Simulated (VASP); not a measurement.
Level of theory: PBE GGA, VASP's PBE PAW potentials (set 64) (plane waves; VASP).

The input files of a VASP run:

File KPOINTS:
```
Automatic mesh
0
Gamma
9 9 9
0 0 0
```

### POSCAR
```
GaN
1
   -0.0000000000     2.2750713725     2.2750713725
    2.2750713725     0.0000000000     2.2750713725
    2.2750713725     2.2750713725     0.0000000000
Ga N
1 1
Direct
  0.0000000000   0.0000000000   0.0000000000
  0.2500000000   0.2500000000   0.2500000000
```

### INCAR
```
! general
SYSTEM  = GaN
PREC    = Accurate
ENCUT   = 520   ! plane-wave cut-off (eV)
LREAL   = F
LASPH   = T   ! aspherical one-centre terms

! electronic loop
EDIFF   = 1E-6
NELM    = 100   ! most electronic steps
ALGO    = Normal   ! blocked Davidson
LMAXMIX = 4   ! l cut-off of mixed one-centre charges

! smearing
ISMEAR  = 0
SIGMA   = 0.05   ! width (eV)

! functional
GGA     = PE   ! PBE

! ions
IBRION  = 2
NSW     = 60   ! most ionic steps
ISIF    = 3   ! ions, shape and volume
EDIFFG  = -0.01   ! ionic stop

! output
LWAVE   = F
LCHARG  = F
```

POTCAR, in this order: Ga_d N (PBE.64 set). Program: vasp_std.

Output of the run:

**OSZICAR**
```
       N       E                     dE             d eps       ncg     rms          rms(c)
DAV:   1     0.864266858740E+02    0.86427E+02   -0.99093E+03   982   0.244E+03
DAV:   2    -0.708813435510E+01   -0.93515E+02   -0.88494E+02  1035   0.349E+02
DAV:   3    -0.139935932010E+02   -0.69055E+01   -0.68624E+01  1050   0.865E+01
DAV:   4    -0.141079210366E+02   -0.11433E+00   -0.11424E+00  1097   0.121E+01
DAV:   5    -0.141095612029E+02   -0.16402E-02   -0.16401E-02  1013   0.118E+00    0.762E+00
DAV:   6    -0.121533185335E+02    0.19562E+01   -0.60267E+00  1385   0.477E+01    0.268E+00
DAV:   7    -0.121621952545E+02   -0.88767E-02   -0.34152E-01   915   0.817E+00    0.177E+00
DAV:   8    -0.121587941885E+02    0.34011E-02   -0.76192E-02  1038   0.436E+00    0.848E-01
DAV:   9    -0.121531437426E+02    0.56504E-02   -0.22006E-02  1372   0.363E+00    0.207E-01
DAV:  10    -0.121535344461E+02   -0.39070E-03   -0.17999E-03  1045   0.670E-01    0.900E-02
DAV:  11    -0.121534444704E+02    0.89976E-04   -0.35202E-04  1380   0.360E-01    0.100E-02
DAV:  12    -0.121534504358E+02   -0.59654E-05   -0.32821E-05   960   0.766E-02    0.845E-03
DAV:  13    -0.121534502200E+02    0.21583E-06   -0.16920E-06   901   0.126E-02
   1 F= -.12153450E+02 E0= -.12153450E+02  d E =-.121535E+02
```

File OUTCAR:
```
------------------------ aborting loop because EDIFF is reached ----------------------------------------
  FORCE on cell =-STRESS in cart. coord.  units (eV):
  Direction    XX          YY          ZZ          XY          YZ          ZX
  --------------------------------------------------------------------------------------
  Total       -0.0158830     -0.0158830     -0.0158830      0.0000000      0.0000000     -0.0000000
  in kB       -1.0805100     -1.0805100     -1.0805100      0.0000000      0.0000000     -0.0000000
  external PRESSURE =      -1.0805100 kB  Pullay stress =       0.0000000 kB
  volume of cell :       23.55
      direct lattice vectors                 reciprocal lattice vectors
     0.000000000  2.275071372  2.275071372    -0.219773325  0.219773325  0.219773325
     2.275071372  0.000000000  2.275071372     0.219773325 -0.219773325  0.219773325
     2.275071372  2.275071372  0.000000000     0.219773325  0.219773325 -0.219773325
  FREE ENERGIE OF THE ION-ELECTRON SYSTEM (eV)
  ---------------------------------------------------
  free  energy   TOTEN  =       -12.1534502200 eV

  energy  without entropy=      -12.1534502200  energy(sigma->0) =      -12.15345022

 reached required accuracy - stopping structural energy minimisation
```
(Selected blocks of OUTCAR.)

The compound is GaN in the zinc blende structure, a metastable form; wurtzite is the usual one. It was relaxed first. The start is the result of an earlier pass.
